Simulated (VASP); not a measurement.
These are PBE GGA with D4 dispersion, VASP's PBE PAW potentials (set 64) (plane waves; VASP) values and carry that method's errors.

VASP ran on this input.

### INCAR
```
SYSTEM=Mg2Si
PREC=Accurate; ENCUT=520; LREAL=F
LASPH=T
EDIFF=1E-7; NELM=100; ALGO=Normal
ISMEAR=0; SIGMA=0.05
GGA=PE; IVDW=13
ISIF=2
LWAVE=F; LCHARG=F
```

POSCAR:
```
Mg2Si
1
    0.0000000000     3.1138995195     3.1138995195
    3.1138995195     0.0000000000     3.1138995195
    3.1138995195     3.1138995195     0.0000000000
Mg Si
2 1
Direct
  0.2500000000   0.2500000000   0.2500000000
  0.7500000000   0.7500000000   0.7500000000
  0.0000000000   0.0000000000   0.0000000000
```

### KPOINTS
```
Automatic mesh
0
Gamma
6 6 6
0 0 0
```

POTCAR, in this order: Mg Si (PBE.64 set). Program: vasp_std.

The resulting files:

OSZICAR:
```
       N       E                     dE             d eps       ncg     rms          rms(c)
DAV:   1     0.803792085417E+01    0.80379E+01   -0.28760E+03   256   0.734E+02
DAV:   2    -0.914243508758E+01   -0.17180E+02   -0.16322E+02   400   0.686E+01
DAV:   3    -0.941797425392E+01   -0.27554E+00   -0.27554E+00   296   0.108E+01
DAV:   4    -0.941945618215E+01   -0.14819E-02   -0.14819E-02   440   0.105E+00
DAV:   5    -0.941945689551E+01   -0.71336E-06   -0.71336E-06   304   0.204E-02    0.364E+00
DAV:   6    -0.892475359542E+01    0.49470E+00   -0.11826E+00   264   0.464E+00    0.210E+00
DAV:   7    -0.885076375499E+01    0.73990E-01   -0.41685E-01   320   0.293E+00    0.962E-01
DAV:   8    -0.885071590439E+01    0.47851E-04   -0.10644E-02   288   0.763E-01    0.229E-01
DAV:   9    -0.885069764846E+01    0.18256E-04   -0.17152E-04   352   0.934E-02    0.162E-01
DAV:  10    -0.885077233822E+01   -0.74690E-04   -0.20955E-04   296   0.843E-02    0.708E-02
DAV:  11    -0.885076709439E+01    0.52438E-05   -0.84976E-06   320   0.162E-02    0.364E-02
DAV:  12    -0.885076554177E+01    0.15526E-05   -0.95910E-06   288   0.151E-02    0.396E-03
DAV:  13    -0.885076563087E+01   -0.89105E-07   -0.22566E-07   304   0.346E-03
   1 F= -.95268135E+01 E0= -.95267353E+01  d E =-.156302E-03
```

OUTCAR:
```
------------------------ aborting loop because EDIFF is reached ----------------------------------------
  Edisp (eV):   -0.67605
  FORCE on cell =-STRESS in cart. coord.  units (eV):
  Direction    XX          YY          ZZ          XY          YZ          ZX
  --------------------------------------------------------------------------------------
  Total       0.75794     0.75794     0.75794    -0.00000     0.00000    -0.00000
  in kB      20.10945    20.10945    20.10945    -0.00000     0.00000    -0.00000
  external pressure =       20.11 kB  Pullay stress =        0.00 kB
  volume of cell :       60.39
      direct lattice vectors                 reciprocal lattice vectors
     0.000000000  3.113899519  3.113899519    -0.160570371  0.160570371  0.160570371
     3.113899519  0.000000000  3.113899519     0.160570371 -0.160570371  0.160570371
     3.113899519  3.113899519  0.000000000     0.160570371  0.160570371 -0.160570371
  FREE ENERGIE OF THE ION-ELECTRON SYSTEM (eV)
  ---------------------------------------------------
  free  energy   TOTEN  =        -9.5268134599 eV

  energy  without entropy=       -9.5266571582  energy(sigma->0) =       -9.52673531
```
(Selected blocks of OUTCAR.)

The compound is Mg2Si in the antifluorite structure. This cell is one point of a volume scan, at 0.97 of the reference volume.
